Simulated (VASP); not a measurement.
Calculation: r2SCAN meta-GGA, VASP's PBE PAW potentials (set 64) (plane waves; VASP 6.6.1). Each cell was relaxed at this level, without spin-orbit coupling.

Task: Which of these comes out without a gap?
A. ZrC, Fm-3m (225)
B. Si, Fd-3m (227)
C. Na2S, Fm-3m (225)
D. SiO2, P3_221 (154)

Result: A, ZrC, Fm-3m (225). The others have gaps of 3.15 eV (Na2S, Fm-3m (225)), 0.80 eV (Si, Fd-3m (227)), 6.58 eV (SiO2, P3_221 (154)).
